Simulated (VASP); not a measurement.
All values below come from revPBE GGA, VASP's PBE PAW potentials (set 64) (plane waves; VASP).

VASP input:

**INCAR**
```
ALGO=Normal   ! blocked Davidson
NSW=60
LREAL=F   ! projection in real space or not
LMAXMIX=4
LWAVE=F
EDIFF=1E-6   ! SCF stop (eV)
ISIF=3   ! ions, shape and volume
ENCUT=520   ! plane-wave cut-off (eV)
ISMEAR=1
NELM=100   ! most electronic steps
LCHARG=F
PREC=Accurate
LASPH=T   ! aspherical one-centre terms
GGA=RE   ! revPBE
SIGMA=0.1
IBRION=2
EDIFFG=-0.01
SYSTEM=VN
```

POSCAR:
```
VN
1
    0.0000000000     2.0700000000     2.0700000000
    2.0700000000     0.0000000000     2.0700000000
    2.0700000000     2.0700000000     0.0000000000
V N
1 1
Direct
  0.0000000000   0.0000000000   0.0000000000
  0.5000000000   0.5000000000   0.5000000000
```

**KPOINTS**
```
Automatic mesh
0
gamma
  14 14 14
```

POTCAR, in this order: V_sv N (PBE.64 set). Program: vasp_std.

What does the run give for the energy per atom (σ→0), band gap (on the k-mesh)?

```json
{
 "energy per atom (σ→0)": "-9.232 eV/atom",
 "band gap (on the k-mesh)": "none (metal, semimetal or under 0.01 eV)"
}
```

### OSZICAR
```
...
DAV:   7    -0.186138039577E+02    0.10197E+01   -0.86391E+00  3145   0.370E+01    0.933E+00
DAV:   8    -0.184826732772E+02    0.13113E+00   -0.81898E-01  2919   0.136E+01    0.129E+00
DAV:   9    -0.184652610821E+02    0.17412E-01   -0.50766E-02  2916   0.331E+00    0.352E-01
DAV:  10    -0.184642412117E+02    0.10199E-02   -0.49625E-03  3216   0.922E-01    0.314E-01
DAV:  11    -0.184639925332E+02    0.24868E-03   -0.21652E-03  2739   0.631E-01    0.154E-01
DAV:  12    -0.184639432418E+02    0.49291E-04   -0.34821E-04  2729   0.266E-01    0.235E-02
DAV:  13    -0.184639435545E+02   -0.31269E-06   -0.55384E-06  2779   0.359E-02
   1 F= -.18463944E+02 E0= -.18463981E+02  d E =-.184639E+02
```

The compound is VN in the rock salt structure, which distorts at low temperature. The relaxation met its stopping criterion at the first step, so the cell stayed as it was set. The run is not spin-polarised, so no magnetic state was tried. VASP warned that the highest band is occupied, so more bands are needed.
